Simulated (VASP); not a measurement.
A run of VASP 6.6.1:

Contents of INCAR:

```
SYSTEM = GeSb
  PREC = Accurate
  ENCUT = 520
  EDIFF = 1E-7
  ISMEAR = 0
  SIGMA = 0.04
  LREAL = .FALSE.
  LASPH = .TRUE.
  NELM = 100
  ALGO = Fast
  ISIF = 2
  LWAVE = .FALSE.
  LCHARG = .FALSE.
  LDIPOL = .TRUE.
  IDIPOL = 3
  DIPOL = 0.5 0.5 0.488
  GGA = PE
  IVDW = 12
  IBRION = 2
  NSW = 90
  EDIFFG = -0.006
```

File KPOINTS:

```
Automatic mesh
0
G
  12 12 1
  0 0 0
```

The input POSCAR:

```
GeSb
1.0
    4.0685005362      0.0000000000      0.0000000000
   -2.0342502681      3.5234248426      0.0000000000
    0.0000000000      0.0000000000     20.5300000000
Ge Sb
2 2
Selective dynamics
Direct
    0.3333330000      0.6666670000      0.3653190453  F F T
    0.6666670000      0.3333330000      0.3984413054  T T T
    0.3333330000      0.6666670000      0.5543107647  F F T
    0.6666670000      0.3333330000      0.6346809547  T T T
```

Potentials or basis: VASP PAW PBE potentials, release 64 (Ge_d, Sb).

Command:

```sh
$ cat potpaw_PBE.64/Ge_d/POTCAR potpaw_PBE.64/Sb/POTCAR > POTCAR
$ mpirun -np 1 vasp_std > vasp.out
```

Hardware: 1 thread of Intel(R) Xeon(R) 6975P-C (Granite Rapids), on a shared host.

Problem. How long does it take, and how much memory?

Solution. It took 21 min on 1 thread of Intel(R) Xeon(R) 6975P-C (Granite Rapids), on a shared host, peak memory 0.5 GiB. Counts: scf iterations 219, k points 19, ion steps 21.
